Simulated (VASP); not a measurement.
Cd2CuO3:

```
Cd Cu O
1.0
     4.21328    0.00000    0.00000
     0.00000    4.21328    0.00000
     0.00000    0.00000    5.81145
Cd Cu O
2 1 3
Cartesian
  0.0000 2.1066 0.0000
  2.1066 0.0000 0.0000
  0.0000 0.0000 0.0000
  0.0000 0.0000 2.1051
  0.0000 0.0000 3.7064
  2.1066 2.1066 0.0000
```

The cell was built by a generator and needn't be a form met in nature.

- Program: VASP 6.6.1
- Task: relaxation of cell and atoms
- Functional: PBE
- Potentials or basis: VASP PAW PBE potentials, release 64 (Cd, Cu, O)
- Cutoff: 520 eV
- k mesh: 3 × 3 × 3
- Occupations: gaussian, width 0.15 eV
- Spin: no spin polarisation

At the start: pressure 30.7 GPa; volume 17.19 Å³/atom.

Task: How do energy, volume and symmetry change on relaxing?

Result: Over 20 steps the energy falls by 813.5 meV/atom and the volume is 20.77 Å³/atom (+20.8 %); space group P4/mmm (No. 123, to 0.05 Å).

The path:
```csv
step,energy change (eV),largest force (eV/Å),pressure (GPa),volume (Å³)
1,0.0000,0.6179,30.67,103.16
2,-3.0944,0.2734,-11.57,155.19
3,-3.8088,0.2228,-3.08,131.75
4,-4.5014,0.2336,-3.96,132.34
5,-4.6623,0.9578,0.04,124.96
6,-4.6651,0.7766,-0.68,125.84
7,-4.7127,0.5928,-0.07,123.62
8,-4.7359,0.4603,2.66,119.03
9,-4.7682,0.4659,2.30,119.40
10,-4.8002,0.1646,3.01,119.86
11,-4.7702,1.2661,3.07,120.77
12,-4.8076,0.1587,2.78,120.11
13,-4.8643,0.1036,1.01,122.72
14,-4.8774,0.0167,-0.85,126.09
15,-4.8796,0.0147,-0.76,125.20
16,-4.8772,0.0553,-0.28,124.15
17,-4.8789,0.0369,-0.04,124.60
18,-4.8796,0.0397,0.08,124.94
19,-4.8796,0.0246,-0.52,125.09
20,-4.8812,0.0270,-0.13,124.64
```

Final structure:
```
CELL_PARAMETERS angstrom
4.82112 0.00000 0.00000
0.00000 4.82112 0.00000
0.00000 0.00000 5.36256
ATOMIC_POSITIONS crystal
Cd 0.00000 0.50000 0.00000
Cd 0.50000 0.00000 0.00000
Cu 0.00000 0.00000 0.00000
O 0.00000 0.00000 0.32816
O 0.00000 0.00000 0.67184
O 0.50000 0.50000 0.00000
```

Caveat: the k mesh is coarse (spacing up to 0.50 Å⁻¹), so the values aren't converged; the volume moved by over 15 % at a fixed basis, so the end points are rough; an odd number of electrons without spin polarisation forces a metal; a magnetic or distorted state may lie lower; the run has no spin polarisation; the relaxation stopped at a loose force limit of 0.08 eV/Å, so its end isn't a converged minimum.

The PBE cell relaxation behind this (6 atoms in its input) took 2 min on one MPI rank of Intel Xeon Platinum 8488C (Sapphire Rapids). The command was `mpirun -np 1 vasp_std > vasp.out`. The host was shared with other jobs, which can slow a run.
